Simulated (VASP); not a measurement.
These are PBE GGA, VASP's PBE PAW potentials (set 64) (plane waves; VASP) values and carry that method's errors.

VASP ran on this input.

**POSCAR**
```
Cu16CO
1.0
  5.1357214723   0.0000000000   0.0000000000
  0.0000000000   5.1357214723   0.0000000000
  0.0000000000   0.0000000000  19.5306480613
Cu C O
16 1 1
Cartesian
  1.2839303681   1.2839303681   7.1027255085
  3.8517911042   1.2839303681   7.0854921666
  1.2839303681   3.8517911042   7.0854921666
  3.8517911042   3.8517911042   7.0547373410
  5.1200373189   5.1200373189   8.8484399982
  2.5835448895   5.1200373189   8.8484399982
  5.1200373189   2.5835448895   8.8484399982
  2.5835448895   2.5835448895   8.8484399982
  1.2839303681   1.2839303681  10.5651771720
  3.8517911042   1.2839303681  10.6843473058
  1.2839303681   3.8517911042  10.6843473058
  3.8517911042   3.8517911042  10.7516397455
  0.0193989799   0.0193989799  12.4904099746
  2.5484617562   0.0193989799  12.4904099746
  0.0193989799   2.5484617562  12.4904099746
  2.5484617562   2.5484617562  12.4904099746
  1.2839303681   1.2839303681  13.6671819035
  1.2839303681   1.2839303681  14.8643233101
```

KPOINTS:
```
Automatic mesh
0
gamma
5 5 1
0 0 0
```

INCAR:
```
ISMEAR = 1   ! Methfessel-Paxton
DIPOL = 0.5 0.5 0.5
NELMIN = 4
EDIFFG = -0.03
LMAXMIX = 4   ! l cut-off of mixed one-centre charges
IBRION = 2   ! conjugate gradients
LCHARG = .FALSE.
NELM = 100
GGA = PE   ! PBE
ISIF = 2   ! forces and stress, cell fixed
LWAVE = .TRUE.
LREAL = .FALSE.   ! projection in real space or not
PREC = Normal
LDIPOL = .TRUE.
SIGMA = 0.1   ! width (eV)
IDIPOL = 3
LASPH = .TRUE.   ! aspherical one-centre terms
NSW = 120   ! most ionic steps
ENCUT = 400   ! plane-wave cut-off (eV)
SYSTEM = Cu16CO
ALGO = Normal   ! blocked Davidson
EDIFF = 1E-5   ! SCF stop (eV)
```

POTCAR, in this order: Cu C O (PBE.64 set). Program: vasp_std.

At this cut-off the stress carries a Pulay error, which pulls relaxed volumes low.

What does the run give for the energy per atom (σ→0), band gap (on the k-mesh)?

| Property | Result |
|---|---|
| energy per atom (σ→0) | -3.914 eV/atom |
| band gap (on the k-mesh) | none (metal, semimetal or under 0.01 eV) |

**OSZICAR**
```
...
   8 F= -.70449276E+02 E0= -.70449052E+02  d E =0.328143E-03
       N       E                     dE             d eps       ncg     rms          rms(c)
DAV:   1    -0.704495381400E+02   -0.26251E-03   -0.36441E-02  1332   0.544E-01    0.591E-02
DAV:   2    -0.704496807903E+02   -0.14265E-03   -0.16811E-03  2295   0.362E-01    0.470E-02
DAV:   3    -0.704496805287E+02    0.26159E-06   -0.10515E-03  1889   0.661E-01    0.398E-02
DAV:   4    -0.704496221449E+02    0.58384E-04   -0.35595E-04  1463   0.461E-01    0.180E-02
DAV:   5    -0.704496174416E+02    0.47034E-05   -0.32803E-05  1044   0.131E-01
   9 F= -.70449617E+02 E0= -.70449424E+02  d E =-.132967E-04
```

The cell is a thin slab with vacuum, built from Cu (fcc): (100) face, CO adsorbed.
